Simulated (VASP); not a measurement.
```yaml
crystal:
  lattice:
    - [0.00000, 1.88737, 1.88737]
    - [1.88737, 0.00000, 1.88737]
    - [1.88737, 1.88737, 0.00000]
  atoms:
    - { symbol: Rh, position: [0.00000, 0.00000, 0.00000] }
```

Method: PBEsol GGA, VASP's PBE PAW potentials (set 64) (plane waves; VASP). Settings: 480 eV cut-off, 20×20×20 Γ-centred mesh, first-order Methfessel-Paxton smearing of 0.10 eV, potentials Rh_pv.

Stress in GPa, positive for a compressed cell; the cube axes lie along x, y and z, and the ions stay on their sites.

```json
[
 {"strain": "none", "σxx": "1.15", "σyy": "1.15", "σzz": "1.15"},
 {"strain": "εzz = +0.5 %", "σxx": "0.10", "σyy": "0.10", "σzz": "-1.21"},
 {"strain": "εzz = -0.5 %", "σxx": "2.24", "σyy": "2.24", "σzz": "3.56"},
 {"strain": "εzz = +1.0 %", "σxx": "-0.90", "σyy": "-0.90", "σzz": "-3.50"},
 {"strain": "εzz = -1.0 %", "σxx": "3.39", "σyy": "3.39", "σzz": "6.05"},
 {"strain": "εzz = +1.5 %", "σxx": "-1.86", "σyy": "-1.86", "σzz": "-5.72"},
 {"strain": "εzz = -1.5 %", "σxx": "4.57", "σyy": "4.57", "σzz": "8.64"},
 {"strain": "εzz = +2.0 %", "σxx": "-2.78", "σyy": "-2.78", "σzz": "-7.87"},
 {"strain": "εzz = -2.0 %", "σxx": "5.79", "σyy": "5.79", "σzz": "11.31"}
]
```

Fit C11 and C12 to these rows, and predict the stress for εzz = +3.0 %.

Least squares on Δσ_i = −C11 ε_i − C12 (ε_j + ε_k) over all components shown gives C11 = 479 GPa and C12 = 214 GPa, and so σxx, σyy, σzz = -5.28, -5.28, -13.22 GPa. The run gave -4.51, -4.51, -11.97 GPa; the difference holds the non-linear terms and numerical noise.

Left out are shears, moved atoms, failed runs and, from the fit, strains over 2.5 %.

The compound is Rh in the fcc structure.
